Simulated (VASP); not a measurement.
A 63-atom supercell of GaAs (zinc blende) holds Sn on the Ga site with a neighbouring As vacancy in charge state -2. It is relaxed twice, with the total moment held at 0 and at 2 μB. These are PBE GGA, VASP's PBE PAW potentials (set 64) (plane waves; VASP) values and carry that method's errors. Numerical set-up: PREC = Normal, LREAL = Auto, ISYM = 0, NELECT = 254.0, EDIFF = 1E-5, 400 eV cut-off, 1×1×1 Γ-centred mesh, Gaussian smearing of 0.050 eV, potentials Ga As Sn.

The cell is charged, with a uniform compensating background. The supercell is sampled at Γ alone, which is coarse: total energies, pressure and levels can be off, energies of defects by several tenths of an eV.

Which spin state lies lower, and by how much?

The state with 0 μB lies lower, by 0.15 eV.

The cell is a supercell with a defect, built from GaAs (zinc blende).
